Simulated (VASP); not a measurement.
Level of theory: PBE GGA, VASP's PBE PAW potentials (set 64) (plane waves; VASP).

The input files of a VASP run:

### KPOINTS
```
Automatic
0
Gamma
 10 10 10
0 0 0
```

### POSCAR
```
Sn
1
   -0.0000000000     3.2092058256     3.2092058256
    3.2092058256     0.0000000000     3.2092058256
    3.2092058256     3.2092058256     0.0000000000
Sn
2
Direct
  0.0000000000   0.0000000000   0.0000000000
  0.2500000000   0.2500000000   0.2500000000
```

**INCAR**
```
ALGO = Normal
EDIFF = 1E-6
EDIFFG = -0.02
ENCUT = 500
GGA = PE
IBRION = 2
ISIF = 3
ISMEAR = 1
LASPH = .True.
LCHARG = .False.
LMAXMIX = 4
LREAL = .False.
LWAVE = .False.
NELM = 100
NSW = 40
PREC = Accurate
PSTRESS = 50
SIGMA = 0.1
SYSTEM = Sn
```

POTCAR, in this order: Sn_d (PBE.64 set). Program: vasp_std.

The resulting files:

**OSZICAR**
```
       N       E                     dE             d eps       ncg     rms          rms(c)
DAV:   1     0.204700381010E+03    0.20470E+03   -0.14809E+04  1694   0.221E+03
DAV:   2     0.119215458933E+02   -0.19278E+03   -0.19025E+03  1696   0.436E+02
DAV:   3    -0.701657127221E+01   -0.18938E+02   -0.18814E+02  1874   0.145E+02
DAV:   4    -0.762873199719E+01   -0.61216E+00   -0.61098E+00  1888   0.284E+01
DAV:   5    -0.765329241712E+01   -0.24560E-01   -0.24559E-01  2270   0.533E+00    0.343E+00
DAV:   6    -0.760494359273E+01    0.48349E-01   -0.32878E-02  2044   0.245E+00    0.200E+00
DAV:   7    -0.758137674444E+01    0.23567E-01   -0.55879E-02  1844   0.263E+00    0.174E-01
DAV:   8    -0.758323529382E+01   -0.18585E-02   -0.54200E-03  1804   0.906E-01    0.626E-02
DAV:   9    -0.758363734931E+01   -0.40206E-03   -0.56716E-04  1978   0.155E-01    0.165E-02
DAV:  10    -0.758364884573E+01   -0.11496E-04   -0.37806E-05  2056   0.619E-02    0.604E-03
DAV:  11    -0.758365262806E+01   -0.37823E-05   -0.85789E-06  1366   0.178E-02    0.175E-03
DAV:  12    -0.758365283776E+01   -0.20970E-06   -0.29541E-07  1224   0.581E-03
   1 F= -.55207340E+01 E0= -.55207990E+01  d E =-.552073E+01
```

**OUTCAR**
```
------------------------ aborting loop because EDIFF is reached ----------------------------------------
  FORCE on cell =-STRESS in cart. coord.  units (eV):
  Direction    XX          YY          ZZ          XY          YZ          ZX
  --------------------------------------------------------------------------------------
  Total        2.0582932      2.0582932      2.0582932      0.0000000      0.0000000      0.0000000
  in kB       49.8878866     49.8878866     49.8878866      0.0000000      0.0000000      0.0000000
  external PRESSURE =      -0.1121134 kB  Pullay stress =      50.0000000 kB
  volume of cell :       66.10
      direct lattice vectors                 reciprocal lattice vectors
     0.000000000  3.209205826  3.209205826    -0.155801786  0.155801786  0.155801786
     3.209205826  0.000000000  3.209205826     0.155801786 -0.155801786  0.155801786
     3.209205826  3.209205826  0.000000000     0.155801786  0.155801786 -0.155801786
 POSITION                                       TOTAL-FORCE (eV/Angst)
 -----------------------------------------------------------------------------------
      0.00000      0.00000      0.00000        -0.000000     -0.000000     -0.000000
      1.60460      1.60460      1.60460         0.000000      0.000000      0.000000
 -----------------------------------------------------------------------------------
    total drift:                                0.000000      0.000000      0.000000
  FREE ENERGIE OF THE ION-ELECTRON SYSTEM (eV)
  ---------------------------------------------------
  free  energy   TOTEN  =        -7.5836528378 eV

  energy  without entropy=       -7.5838477151  energy(sigma->0) =       -7.58371780
  enthalpy is  TOTEN    =        -5.5207340399 eV   P V=        2.0629187979

 reached required accuracy - stopping structural energy minimisation
```
(Selected blocks of OUTCAR.)

**OUTCAR**
```
 val. band max:        5.8804699728   @ k =   0.1000   0.0000   0.0000

 cond. band min:       6.0605000354   @ k =   0.5000   0.0000   0.0000


 Fermi energy:         6.0335345605

 k-point     1 :       0.0000    0.0000    0.0000
  band No.  band energies     occupation
      1     -15.7542      2.00000
      2     -15.7542      2.00000
      3     -15.7542      2.00000
      4     -15.6899      2.00000
      5     -15.6899      2.00000
      6     -15.3528      2.00000
      7     -15.3528      2.00000
      8     -15.3528      2.00000
      9     -15.3395      2.00000
     10     -15.3395      2.00000
     11      -4.8317      2.00000
     12       5.5963      2.00000
     13       6.0866      0.22679
     14       6.0866      0.22679
     15       6.0866      0.22679
     16       8.1632      0.00000
     17       8.1632      0.00000
     18       8.1632      0.00000

 k-point     2 :       0.1000    0.0000    0.0000
  band No.  band energies     occupation
      1     -15.7626      2.00000
      2     -15.7626      2.00000
      3     -15.7516      2.00000
      4     -15.6783      2.00000
      5     -15.6783      2.00000
      6     -15.3700      2.00000
      7     -15.3700      2.00000
      8     -15.3562      2.00000
      9     -15.3243      2.00000
     10     -15.3243      2.00000
     11      -4.7314      2.00000
     12       4.2889      2.00000
     13       5.8805      2.05253
     14       5.8805      2.05253
     15       6.6751     -0.00000
     16       8.4256      0.00000
     17       8.4256      0.00000
     18       8.6450      0.00000

 k-point     3 :       0.2000    0.0000    0.0000
  band No.  band energies     occupation
      1     -15.7765      2.00000
      2     -15.7765      2.00000
      3     -15.7447      2.00000
      4     -15.6565      2.00000
      5     -15.6565      2.00000
      6     -15.3905      2.00000
      7     -15.3905      2.00000
      8     -15.3651      2.00000
      9     -15.3084      2.00000
...
```

Unless said otherwise, spin-orbit coupling is left out, though it shifts the bands of the heavy elements here.

The compound is Sn in the diamond structure, grey tin, stable below 13 °C at ambient pressure. At the 5 GPa applied here it is no longer the stable phase, and the calculation merely keeps its structure. It was relaxed first under an external pressure of 5 GPa.

The printed valence band maximum and conduction band minimum don't mean a gap. Valence and conduction bands touch at Γ, in the threefold level at 6.0866 eV, which lies just above the Fermi energy and is partly filled by the smearing.
